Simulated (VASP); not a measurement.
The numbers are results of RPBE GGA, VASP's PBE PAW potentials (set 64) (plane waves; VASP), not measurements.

VASP input:

### INCAR
```
SYSTEM = MnSb
PREC = Accurate
ENCUT = 520
EDIFF = 1E-7
NELM = 100
ALGO = Normal
LREAL = .FALSE.
LASPH = .TRUE.
ISMEAR = 1
SIGMA = 0.1
GGA = RP
LMAXMIX = 4
ISPIN = 2
MAGMOM = 3.5 3.5 -0.1 -0.1
LORBIT = 10
LWAVE = .FALSE.
LCHARG = .FALSE.
ISIF = 4
IBRION = 2
NSW = 30
EDIFFG = -0.01
```

### KPOINTS
```
Automatic mesh
0
Gamma
9 9 6
0 0 0
```

POSCAR:
```
MnSb
1
    2.0842248331    -3.6099833901     0.0000000000
    2.0842248331     3.6099833901     0.0000000000
    0.0000000000     0.0000000000     5.6940722738
Mn Sb
2 2
Direct
  0.0000000000   0.0000000000   0.5000000000
  0.0000000000   0.0000000000   0.0000000000
  0.3333330000   0.6666670000   0.2500000000
  0.6666670000   0.3333330000   0.7500000000
```

POTCAR, in this order: Mn_pv Sb (PBE.64 set). Program: vasp_std.

Output of the run:

### OSZICAR
```
       N       E                     dE             d eps       ncg     rms          rms(c)
DAV:   1     0.305427544308E+03    0.30543E+03   -0.19207E+04  5528   0.142E+03
DAV:   2    -0.958909078882E+01   -0.31502E+03   -0.30499E+03  4966   0.387E+02
DAV:   3    -0.261320999612E+02   -0.16543E+02   -0.16024E+02  6096   0.946E+01
DAV:   4    -0.265168880276E+02   -0.38479E+00   -0.38349E+00  5223   0.137E+01
DAV:   5    -0.265245794605E+02   -0.76914E-02   -0.76893E-02  5791   0.234E+00    0.141E+01
DAV:   6    -0.278738712972E+02   -0.13493E+01   -0.34534E+01  5208   0.565E+01    0.202E+01
DAV:   7    -0.247364451904E+02    0.31374E+01   -0.13089E+01  5042   0.393E+01    0.618E+00
DAV:   8    -0.248611188659E+02   -0.12467E+00   -0.78550E-01  5055   0.489E+00    0.287E+00
DAV:   9    -0.248548067563E+02    0.63121E-02   -0.21022E-01  5219   0.383E+00    0.136E+00
DAV:  10    -0.248600383923E+02   -0.52316E-02   -0.18527E-02  5100   0.101E+00    0.815E-01
DAV:  11    -0.248615314770E+02   -0.14931E-02   -0.31646E-03  5568   0.475E-01    0.400E-01
DAV:  12    -0.248619140424E+02   -0.38257E-03   -0.15908E-03  5472   0.334E-01    0.150E-01
DAV:  13    -0.248619420279E+02   -0.27986E-04   -0.14987E-04  5092   0.868E-02    0.104E-01
DAV:  14    -0.248619769558E+02   -0.34928E-04   -0.13452E-04  5361   0.897E-02    0.342E-02
DAV:  15    -0.248619772506E+02   -0.29474E-06   -0.60069E-06  4891   0.203E-02    0.124E-02
DAV:  16    -0.248619765522E+02    0.69843E-06   -0.98407E-07  5366   0.607E-03    0.329E-03
DAV:  17    -0.248619767888E+02   -0.23661E-06   -0.27408E-07  4481   0.355E-03    0.303E-03
DAV:  18    -0.248619772018E+02   -0.41309E-06   -0.80759E-08  2957   0.187E-03    0.762E-04
DAV:  19    -0.248619772194E+02   -0.17537E-07   -0.18167E-08  2456   0.107E-03
   1 F= -.24861977E+02 E0= -.24862027E+02  d E =-.248620E+02  mag=     6.6515
       N       E                     dE             d eps       ncg     rms          rms(c)
DAV:   1    -0.248627409686E+02   -0.76377E-03   -0.20172E-02  4890   0.109E+00    0.190E-01
DAV:   2    -0.248623031087E+02    0.43786E-03   -0.10148E-03  5529   0.317E-01    0.113E-01
DAV:   3    -0.248621937712E+02    0.10934E-03   -0.55437E-04  5323   0.266E-01    0.944E-02
DAV:   4    -0.248621241083E+02    0.69663E-04   -0.16507E-04  5445   0.118E-01    0.254E-02
DAV:   5    -0.248621289352E+02   -0.48269E-05   -0.11239E-05  5103   0.251E-02    0.104E-02
DAV:   6    -0.248621265972E+02    0.23380E-05   -0.15517E-06  5400   0.978E-03    0.525E-03
DAV:   7    -0.248621249358E+02    0.16614E-05   -0.44520E-07  4210   0.609E-03    0.231E-03
DAV:   8    -0.248621247240E+02    0.21171E-06   -0.32535E-08  2436   0.167E-03    0.775E-04
DAV:   9    -0.248621246892E+02    0.34874E-07   -0.10228E-08  2431   0.862E-04
   2 F= -.24862125E+02 E0= -.24862188E+02  d E =-.147470E-03  mag=     6.6505
       N       E                     dE             d eps       ncg     rms          rms(c)
DAV:   1    -0.248630343820E+02   -0.90966E-03   -0.27821E-02  4890   0.128E+00    0.222E-01
DAV:   2    -0.248624279394E+02    0.60644E-03   -0.13859E-03  5520   0.370E-01    0.132E-01
DAV:   3    -0.248622816544E+02    0.14628E-03   -0.75898E-04  5324   0.311E-01    0.111E-01
DAV:   4    -0.248621862679E+02    0.95387E-04   -0.22793E-04  5439   0.139E-01    0.298E-02
DAV:   5    -0.248621920127E+02   -0.57448E-05   -0.15401E-05  5082   0.293E-02    0.122E-02
DAV:   6    -0.248621891949E+02    0.28178E-05   -0.21071E-06  5392   0.114E-02    0.616E-03
DAV:   7    -0.248621872815E+02    0.19134E-05   -0.61332E-07  4574   0.715E-03    0.271E-03
DAV:   8    -0.248621870357E+02    0.24583E-06   -0.41149E-08  2430   0.181E-03    0.906E-04
DAV:   9    -0.248621870006E+02    0.35126E-07   -0.13542E-08  2420   0.968E-04
   3 F= -.24862187E+02 E0= -.24862266E+02  d E =-.209781E-03  mag=     6.6493
```

### OUTCAR
```
------------------------ aborting loop because EDIFF is reached ----------------------------------------
  FORCE on cell =-STRESS in cart. coord.  units (eV):
  Direction    XX          YY          ZZ          XY          YZ          ZX
  --------------------------------------------------------------------------------------
  Total       -0.2666108     -0.2666108     -0.2650784     -0.0000000      0.0000000      0.0000000
  in kB       -4.9852335     -4.9852338     -4.9565808     -0.0000000      0.0000000      0.0000000
  external PRESSURE =      -4.9756827 kB  Pullay stress =       0.0000000 kB
  volume of cell :       85.68
      direct lattice vectors                 reciprocal lattice vectors
     2.081415955 -3.605118269  0.000000000     0.240221085 -0.138691705  0.000000000
     2.081415955  3.605118269  0.000000000     0.240221085  0.138691705  0.000000000
     0.000000000  0.000000000  5.709450986     0.000000000  0.000000000  0.175148189
 POSITION                                       TOTAL-FORCE (eV/Angst)
 -----------------------------------------------------------------------------------
      0.00000      0.00000      2.85473        -0.000000     -0.000000      0.000000
      0.00000      0.00000      0.00000        -0.000000     -0.000000      0.000000
      2.08142      1.20171      1.42736        -0.000000     -0.000000     -0.000000
      2.08142     -1.20171      4.28209         0.000000      0.000000      0.000000
 -----------------------------------------------------------------------------------
    total drift:                               -0.000000     -0.000000      0.000000
  FREE ENERGIE OF THE ION-ELECTRON SYSTEM (eV)
  ---------------------------------------------------
  free  energy   TOTEN  =       -24.8621870006 eV

  energy  without entropy=      -24.8624242235  energy(sigma->0) =      -24.86226607

 total charge

# of ion       s       p       d       tot
------------------------------------------
    1        0.272   6.209   5.029  11.510
    2        0.272   6.209   5.029  11.510
    3        1.137   1.263   0.042   2.441
    4        1.137   1.263   0.042   2.441
--------------------------------------------------
tot          2.816  14.943  10.141  27.901

 magnetization (x)

# of ion       s       p       d       tot
------------------------------------------
    1        0.035   0.026   3.343   3.405
    2        0.035   0.026   3.343   3.405
    3        0.010  -0.159   0.005  -0.143
    4        0.010  -0.159   0.005  -0.143
--------------------------------------------------
tot          0.092  -0.266   6.697   6.523

 reached required accuracy - stopping structural energy minimisation
```
(Selected blocks of OUTCAR.)

### CONTCAR
```
MnSb
   1.00000000000000
     2.0814159552053191   -3.6051182693699686    0.0000000000000000
     2.0814159552053191    3.6051182693699686    0.0000000000000000
     0.0000000000000000    0.0000000000000000    5.7094509855263631
  Mn              Sb
     2     2
Direct
     0.0000000000000000    0.0000000000000000    0.5000000000000000
     0.0000000000000000    0.0000000000000000    0.0000000000000000
     0.3333330000000032    0.6666669999999968    0.2500000000000000
     0.6666669999999968    0.3333330000000032    0.7500000000000000
```

The compound is MnSb in the NiAs type structure. This run relaxes it. Symmetry was kept, so distortions that lower it aren't found.
